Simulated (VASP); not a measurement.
Calculation: PBEsol GGA, VASP's PBE PAW potentials (set 64) (plane waves; VASP).

VASP ran on this input.

File KPOINTS:
```
Automatic mesh
0
Gamma
8 8 4
0 0 0
```

POSCAR:
```
ZnS
1
    1.8917461103    -3.2766003368     0.0000000000
    1.8917461103     3.2766003368     0.0000000000
    0.0000000000     0.0000000000     6.1999592674
Zn S
2 2
Direct
  0.6666670000   0.3333330000   0.4907763846
  0.3333330000   0.6666670000  -0.0092236154
  0.6666670000   0.3333330000   0.8842236154
  0.3333330000   0.6666670000   0.3842236154
```

**INCAR**
```
SYSTEM=ZnS
EDIFF=1E-7   # SCF stop (eV)
LWAVE=.False.
SIGMA=0.01   # width (eV)
NELM=100   # most electronic steps
LCHARG=.False.
LCALCPOL=.True.
ISMEAR=0   # Gaussian
LASPH=.True.
DIPOL=0.123 0.137 0.151
ISIF=2
LREAL=.False.
ALGO=Normal
PREC=Accurate
LMAXMIX=4   # l cut-off of mixed one-centre charges
ENCUT=400   # plane-wave cut-off (eV)
GGA=PS
```

POTCAR, in this order: Zn S (PBE.64 set). Program: vasp_std.

Output

OSZICAR:
```
       N       E                     dE             d eps       ncg     rms          rms(c)
DAV:   1     0.211465865829E+03    0.21147E+03   -0.15115E+04  1320   0.166E+03
DAV:   2     0.344223444021E+01   -0.20802E+03   -0.20339E+03  1416   0.339E+02
DAV:   3    -0.155066514558E+02   -0.18949E+02   -0.18881E+02  1536   0.109E+02
DAV:   4    -0.159147057116E+02   -0.40805E+00   -0.40756E+00  1566   0.166E+01
DAV:   5    -0.159226157683E+02   -0.79101E-02   -0.79092E-02  1572   0.227E+00    0.104E+01
DAV:   6    -0.150797827769E+02    0.84283E+00   -0.22533E+00  1850   0.481E+01    0.793E+00
DAV:   7    -0.151154824357E+02   -0.35700E-01   -0.20057E+00  1422   0.844E+00    0.332E+00
DAV:   8    -0.150935619670E+02    0.21920E-01   -0.96737E-02  1818   0.445E+00    0.107E+00
DAV:   9    -0.150928895894E+02    0.67238E-03   -0.24916E-02  1848   0.267E+00    0.259E-01
DAV:  10    -0.150930048065E+02   -0.11522E-03   -0.12392E-03  1510   0.434E-01    0.187E-01
DAV:  11    -0.150931339807E+02   -0.12917E-03   -0.24984E-04  1574   0.226E-01    0.835E-02
DAV:  12    -0.150931355762E+02   -0.15954E-05   -0.65185E-05  1560   0.125E-01    0.204E-02
DAV:  13    -0.150931367725E+02   -0.11963E-05   -0.43797E-06  1572   0.181E-02    0.105E-02
DAV:  14    -0.150931378516E+02   -0.10791E-05   -0.16384E-06  1516   0.142E-02    0.502E-03
DAV:  15    -0.150931376681E+02    0.18351E-06   -0.31803E-07  1430   0.951E-03    0.207E-03
DAV:  16    -0.150931376479E+02    0.20164E-07   -0.65574E-08   912   0.167E-03
   1 F= -.15093138E+02 E0= -.15093138E+02  d E =-.162479E-33
```

File OUTCAR:
```
------------------------ aborting loop because EDIFF is reached ----------------------------------------
  FORCE on cell =-STRESS in cart. coord.  units (eV):
  Direction    XX          YY          ZZ          XY          YZ          ZX
  --------------------------------------------------------------------------------------
  Total        0.8833759      0.8833758     -1.0311175      0.0000000      0.0000000      0.0000000
  in kB       18.4141194     18.4141189    -21.4938189      0.0000000      0.0000000      0.0000000
  external PRESSURE =       5.1114731 kB  Pullay stress =       0.0000000 kB
  volume of cell :       76.86
      direct lattice vectors                 reciprocal lattice vectors
     1.891746110 -3.276600337  0.000000000     0.264306081 -0.152597189  0.000000000
     1.891746110  3.276600337  0.000000000     0.264306081  0.152597189  0.000000000
     0.000000000  0.000000000  6.199959267     0.000000000  0.000000000  0.161291382
 POSITION                                       TOTAL-FORCE (eV/Angst)
 -----------------------------------------------------------------------------------
      1.89175     -1.09220      3.04279        -0.000000      0.000000      0.541367
      1.89175      1.09220      6.14277         0.000000     -0.000000      0.541367
      1.89175     -1.09220      5.48215         0.000000      0.000000     -0.541367
      1.89175      1.09220      2.38217        -0.000000     -0.000000     -0.541367
 -----------------------------------------------------------------------------------
    total drift:                                0.000002      0.001110     -0.004729
  FREE ENERGIE OF THE ION-ELECTRON SYSTEM (eV)
  ---------------------------------------------------
  free  energy   TOTEN  =       -15.0931376479 eV

  energy  without entropy=      -15.0931376479  energy(sigma->0) =      -15.09313765

            Ionic dipole moment: p[ion]=(   -17.70674    -1.65141    12.11048 ) |e| Angst

 Total electronic dipole moment: p[elc]=(    -0.00001     0.00001    -6.00285 ) |e| Angst
```
(Selected blocks of OUTCAR.)

The compound is ZnS in the wurtzite structure, the high-temperature form. It was relaxed first.
